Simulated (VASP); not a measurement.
These are PBE GGA, VASP's PBE PAW potentials (set 64) (plane waves; VASP) values and carry that method's errors.

A VASP calculation is set up with these files.

**KPOINTS**
```
Regular mesh
0
Gamma
  4 4 4
0 0 0
```

### INCAR
```
SYSTEM  =  Te
PREC  =  Normal; ENCUT  =  350; LREAL  =  F
LASPH  =  T; NBANDS  =  192
EDIFF  =  1E-8; NELM  =  1; ALGO  =  Exact
ISMEAR  =  0; SIGMA  =  0.01
GGA  =  PE
LWAVE  =  T; LCHARG  =  F
LOPTICS  =  T
```

### POSCAR
```
Te
1
    2.2300000000    -3.8624730000     0.0000000000
    2.2300000000     3.8624730000     0.0000000000
    0.0000000000     0.0000000000     5.9300000000
Te
3
Direct
  0.0000000000   0.2630000000   0.6666670000
  0.7370000000   0.7370000000   0.0000000000
  0.2630000000   0.0000000000   0.3333330000
```

POTCAR, in this order: Te_GW (PBE.64 set). Program: vasp_std. Read from the step before: WAVECAR.

The run wrote:

File OUTCAR:
```
 ion  position               nearest neighbor table
   1  0.000  0.263  0.667-   2 2.83   3 2.83   2 3.50   2 3.50   3 3.50   3 3.50
   2  0.737  0.737  0.000-   3 2.83   1 2.83   1 3.50   3 3.50   3 3.50   1 3.50
   3  0.263  0.000  0.333-   2 2.83   1 2.83   2 3.50   2 3.50   1 3.50   1 3.50
  LATTYP: Found a hexagonal cell.
 ALAT       =     4.4599997394
 C/A-ratio  =     1.3295964902
 Subroutine PRICEL returns:
 Original cell was already a primitive cell.
 Subroutine GETGRP returns: Found  6 space group operations
The static configuration has the point symmetry C_2 .
 The point group associated with its full space group is D_3 .
The dynamic configuration has the point symmetry C_2 .
 Subroutine INISYM returns: Found  6 space group operations
 Subroutine IBZKPT returns following result:
 Found     13 irreducible k-points:

 Following reciprocal coordinates:
            Coordinates               Weight
  0.000000  0.000000  0.000000      1.000000
  0.250000  0.000000  0.000000      6.000000
  0.500000  0.000000  0.000000      3.000000
  0.250000  0.250000  0.000000      6.000000
  0.000000  0.000000  0.250000      2.000000
  0.250000  0.000000  0.250000      6.000000
...
```

**OSZICAR**
```
       N       E                     dE             d eps       ncg     rms          rms(c)
DIA:   1    -0.942490781678E+01   -0.94249E+01    0.00000E+00     0   0.000E+00
   1 F= -.94249078E+01 E0= -.94249078E+01  d E =-.787889-103
 imaginary and real dielectric function
```

OUTCAR:
```


 plasma frequency squared (from intraband transitions) (eV^2)
  --------------------------------------------------------------------------------------
       0.000       0.000       0.000
       0.000       0.000       0.000
       0.000       0.000       0.000

 plasma frequency squared (from interband transitions, int dw w eps(2)(w)) (eV^2)
  --------------------------------------------------------------------------------------
     268.571       0.000      -0.000       0.000      -0.000      -0.000
      -0.000       0.000     268.571       0.000      -0.000      -0.000
      -0.000       0.000      -0.000       0.000     274.795       0.000
```
(Selected blocks of OUTCAR.)

### OUTCAR
```
 val. band max:        5.6790485637   @ k =   0.5000   0.0000   0.5000

 cond. band min:       6.4434300264   @ k =   0.0000   0.0000   0.5000



 k-point     1 :       0.0000    0.0000    0.0000
  band No.  band energies     occupation
      1      -7.7492      2.00000
      2      -4.4209      2.00000
      3      -4.4209      2.00000
      4       2.8156      2.00000
      5       3.1025      2.00000
      6       3.1025      2.00000
      7       4.2448      2.00000
      8       4.2448      2.00000
      9       5.1564      2.00000
     10       6.9307      0.00000
     11       6.9307      0.00000
     12       7.5658      0.00000
     13      10.8761      0.00000
     14      10.8761      0.00000
     15      11.8180      0.00000
     16      12.3060      0.00000
     17      12.3060      0.00000
     18      12.5296      0.00000
     19      12.5412      0.00000
     20      13.5939      0.00000
     21      13.5939      0.00000
     22      16.1576      0.00000
     23      16.1576      0.00000
     24      21.1276      0.00000
     25      21.2706      0.00000
     26      21.2706      0.00000
     27      22.5818      0.00000
     28      22.7525      0.00000
     29      22.7525      0.00000
     30      23.5430      0.00000
     31      24.1566      0.00000
     32      24.1566      0.00000
     33      24.4600      0.00000
     34      24.7019      0.00000
     35      24.7019      0.00000
     36      25.5765      0.00000
     37      26.2989      0.00000
     38      26.2989      0.00000
     39      26.5259      0.00000
     40      26.5259      0.00000
     41      27.6184      0.00000
     42      28.5224      0.00000
     43      28.5224      0.00000
     44      28.8306      0.00000
     45      30.3802      0.00000
     46      30.3803      0.00000
     47      30.5394      0.00000
     48      30.6766      0.00000
     49      31.0427      0.00000
     50      31.0427      0.00000
     51      31.8694      0.00000
     52      32.0181      0.00000
...
```

This step takes its orbitals from the step before and diagonalises once, without a further self-consistency cycle. The band edges printed are only those on the 4×4×4 mesh. It misses the H point (1/3, 1/3, 1/2), near which tellurium's true band edges lie, so the gap read from them is too wide for this level. Unless said otherwise, spin-orbit coupling is left out, though it shifts the bands of the heavy elements here.

The compound is Te in the trig structure. The cell was not relaxed at this level.
